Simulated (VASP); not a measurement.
Write the native input for VASP 6.6.1 that does the following.

| Quantity | Value |
| --- | --- |
| Task | single point |
| Functional | PBE |
| Dispersion | D3(BJ) |
| Potentials or basis | VASP PAW PBE potentials, release 64 (Pt, S, Se) |
| Cutoff | 520 eV |
| k mesh | 9 × 9 × 1 |
| Occupations | gaussian, width 0.02 eV |
| Spin | no spin polarisation |
| Dipole correction | yes |
| Further INCAR settings | ALGO = Normal; EDIFF = 1e-06; NBANDS = 18 |

The structure of PtSeS lies in POSCAR:

```
PtSeS
1.0
    3.6222162122      0.0000000000      0.0000000000
   -1.8111081061      3.1369312578      0.0000000000
    0.0000000000      0.0000000000     32.0000000000
Pt S Se
1 1 1
Direct
    0.0000000000      0.0000000000      0.5014105524
    0.3333333333      0.6666666667      0.5394848769
    0.6666666667      0.3333333333      0.4591045706
```

The cell was built by a generator and needn't be a form met in nature.

These files were run (other wordings do the same):

INCAR

```
PREC = Accurate
ENCUT = 520
EDIFF = 1E-6
ISMEAR = 0
SIGMA = 0.02
LREAL = False
LASPH = True
NELM = 100
ALGO = Normal
ISIF = 2
LWAVE = False
LCHARG = False
LDIPOL = True
IDIPOL = 3
DIPOL = 0.5 0.5 0.500
GGA = PE
IVDW = 12
NBANDS = 18
```

KPOINTS

```
Automatic mesh
0
Gamma
  9 9 1
```

Potentials or basis: VASP PAW PBE potentials, release 64 (Pt, S, Se).

The run is started by

```sh
$ cat potpaw_PBE.64/Pt/POTCAR potpaw_PBE.64/S/POTCAR potpaw_PBE.64/Se/POTCAR > POTCAR
$ mpirun -np 1 vasp_std > vasp.out
```

Results of the run:

```json
{"Largest force": "0.034 eV/Å", "Band gap on the k mesh": "1.54 eV, indirect (least direct gap 1.66 eV)", "Dispersion energy per atom": "-0.288 eV"}
```

Caveat: spin-orbit coupling is left out, which moves the levels of the heavy elements.

It took 2.6 min on 1 thread of Intel(R) Xeon(R) Platinum 8488C (Sapphire Rapids) (shared host), peak memory 0.51 GiB.
